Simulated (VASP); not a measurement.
All values below come from HSE06 screened hybrid, VASP's PBE PAW potentials (set 64) (plane waves; VASP).

A VASP calculation is set up with these files.

### KPOINTS
```
Automatic mesh
0
Gamma
2 2 1
0 0 0
```

### INCAR
```
! general
SYSTEM    =  MgI2
PREC      =  Accurate
ENCUT     =  300
LREAL     =  .FALSE.   ! projection in real space or not
LASPH     =  .TRUE.   ! aspherical one-centre terms
ISYM      =  3

! electronic loop
EDIFF     =  1E-6
NELM      =  100   ! most electronic steps
ALGO      =  Normal   ! blocked Davidson
LMAXMIX   =  4   ! l cut-off of mixed one-centre charges

! smearing
ISMEAR    =  1   ! Methfessel-Paxton
SIGMA     =  0.272   ! width (eV)

! functional
GGA       =  PE   ! PBE
LHFCALC   =  .TRUE.
AEXX      =  0.25
HFSCREEN  =  0.2   ! 1/Angstrom
PRECFOCK  =  Fast

! ions
ISIF      =  2   ! forces and stress, cell fixed

! output
LWAVE     =  .FALSE.
LCHARG    =  .FALSE.
```

POSCAR:
```
MgI2
1.0
  4.1015540000   0.0000000000   0.0000000000
 -2.0507770000   3.5520500000   0.0000000000
  0.0000000000   0.0000000000  17.3351160000
Mg I
1 2
direct
  0.0000000000   0.0000000000   0.5000000000
  0.3333330000   0.6666670000   0.5961950000
  0.6666670000   0.3333330000   0.4038050000
```

POTCAR, in this order: Mg I (PBE.64 set). Program: vasp_std.

The run wrote:

OSZICAR:
```
       N       E                     dE             d eps       ncg     rms          rms(c)
DAV:   1    -0.234961732970E+04   -0.23496E+04   -0.37932E+03    48   0.610E+02
DAV:   2    -0.246151650549E+04   -0.11190E+03   -0.10838E+03    92   0.132E+02
DAV:   3    -0.247344069195E+04   -0.11924E+02   -0.11866E+02    60   0.626E+01
DAV:   4    -0.247379177559E+04   -0.35108E+00   -0.35054E+00    56   0.137E+01
DAV:   5    -0.858354314265E+01    0.24652E+04   -0.68051E+00    52   0.164E+01    0.637E+00
DAV:   6    -0.838898777139E+01    0.19456E+00   -0.85163E-01    64   0.509E+00    0.605E+00
DAV:   7    -0.836013700846E+01    0.28851E-01   -0.14287E-01    56   0.202E+00    0.437E+00
DAV:   8    -0.835299556710E+01    0.71414E-02   -0.16965E-02    52   0.761E-01    0.285E+00
DAV:   9    -0.834978696154E+01    0.32086E-02   -0.22116E-03    56   0.333E-01    0.173E+00
DAV:  10    -0.834857813683E+01    0.12088E-02   -0.86665E-04    56   0.217E-01    0.101E+00
DAV:  11    -0.834817697436E+01    0.40116E-03   -0.32020E-04    56   0.135E-01    0.570E-01
DAV:  12    -0.834803852621E+01    0.13845E-03   -0.10730E-04    52   0.805E-02    0.318E-01
DAV:  13    -0.834798720611E+01    0.51320E-04   -0.42195E-05    52   0.507E-02    0.177E-01
DAV:  14    -0.834796507601E+01    0.22130E-04   -0.18166E-05    48   0.332E-02    0.968E-02
DAV:  15    -0.834795476159E+01    0.10314E-04   -0.82280E-06    52   0.217E-02    0.528E-02
DAV:  16    -0.834795076812E+01    0.39935E-05   -0.39532E-06    48   0.145E-02    0.288E-02
DAV:  17    -0.834795101416E+01   -0.24604E-06   -0.20396E-06    52   0.977E-03
   1 F= -.83479510E+01 E0= -.83518176E+01  d E =0.115999E-01
```

OUTCAR:
```
------------------------ aborting loop because EDIFF is reached ----------------------------------------
  FORCE on cell =-STRESS in cart. coord.  units (eV):
  Direction    XX          YY          ZZ          XY          YZ          ZX
  --------------------------------------------------------------------------------------
  Total        3.7927617      3.7927618     -0.4179084      0.0000000     -0.0000000      0.0000000
  in kB       24.0609008     24.0609013     -2.6511690      0.0000000     -0.0000000      0.0000000
  external PRESSURE =      15.1568777 kB  Pullay stress =       0.0000000 kB
  volume of cell :      252.55
      direct lattice vectors                 reciprocal lattice vectors
     4.101554000  0.000000000  0.000000000     0.243810029  0.140763784  0.000000000
    -2.050777000  3.552050000  0.000000000     0.000000000  0.281527569  0.000000000
     0.000000000  0.000000000 17.335116000     0.000000000  0.000000000  0.057686375
 POSITION                                       TOTAL-FORCE (eV/Angst)
 -----------------------------------------------------------------------------------
      0.00000      0.00000      8.66756         0.000000      0.000000      0.000000
     -0.00000      2.36803     10.33511        -0.000000      0.000000     -0.138684
      2.05078      1.18402      7.00001         0.000000      0.000000      0.138684
 -----------------------------------------------------------------------------------
    total drift:                                0.000001      0.000002      0.000061
  FREE ENERGIE OF THE ION-ELECTRON SYSTEM (eV)
  ---------------------------------------------------
  free  energy   TOTEN  =        -8.3479510142 eV

  energy  without entropy=       -8.3595508663  energy(sigma->0) =       -8.35181763

  exchange ACFDT corr.  =         0.00000000  see jH, gK, PRB 81, 115126
```
(Selected blocks of OUTCAR.)

The cell holds a wide vacuum, so values per volume refer to the whole cell.

The cell is a single sheet with vacuum, built from a generated structure and not relaxed. It has a gap, so the wide Methfessel-Paxton smearing, meant for metals, is a poor choice here: the entropy term in the energy is an artefact. The 2×2×1 mesh is coarse, and the stress holds an uncorrected Pulay part from the finite cutoff, so energy, forces and stress shouldn't be taken as converged.
